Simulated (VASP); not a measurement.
**CmAs under changes of volume**

One of the cells (26.199 Å³/atom); the others are scaled copies at fixed shape and fractional positions:

```
Cm As
1.0
     0.00000    2.97004    2.97004
     2.97004    0.00000    2.97004
     2.97004    2.97004    0.00000
Cm As
1 1
Direct
  0.50000 0.50000 0.50000
  0.00000 0.00000 0.00000
```

```yaml
Program: VASP 6.6.1
Functional: PBE
Potentials_or_basis: VASP PAW PBE potentials, release 64 (Cm, As)
Cutoff: 520 eV
k_mesh: 8 × 8 × 8
Occupations: fermi-dirac, width 0.05 eV
Spin: collinear spin, ferromagnetic start
Starting_moments: "[7.0, 0.0] μB"
```

```tsv
volume (Å³/atom)	energy over the lowest point (meV/atom)	pressure (GPa)	moment (μB per cell)
24.658	14.00	3.7	6.95
25.172	4.48	2.0	6.96
26.199	0.00	-0.8	6.98
26.713	?	?	?
27.227	11.88	-3.1	6.99
```

Problem. What does the run at 26.713 Å³/atom give?

Solution. Energy over the lowest point 4.06 meV/atom; pressure -1.9 GPa; moment 6.98 μB per cell.

Worked out: A Birch-Murnaghan fit of order 2 (a polynomial in V^(-2/3)) to the other rows has its minimum at 25.94 Å³/atom with B0 = V·E''(V) = 68 GPa. It gives 4.08 meV/atom at 26.713 Å³/atom, against the run's 4.06, and -dE/dV = -1.9 GPa, against -1.9. A straight line through the other rows of the moment, of slope 0.0158 μB per Å³/atom, gives 6.98 μB, against the run's 6.98.

Energies are extrapolated to zero smearing.

Caveats: the magnetic or orbital state may not be the lowest.

Cost: 5 timed runs behind this (PBE equation of state; inputs of 2 atoms) took 2.3 to 4.7 min of wall time each (median 2.9 min), on one MPI rank of Intel Xeon Platinum 8375C (Ice Lake). Launch command: `mpirun -np 1 vasp_std > vasp.out`. The hosts were shared with other jobs, which can slow a run.
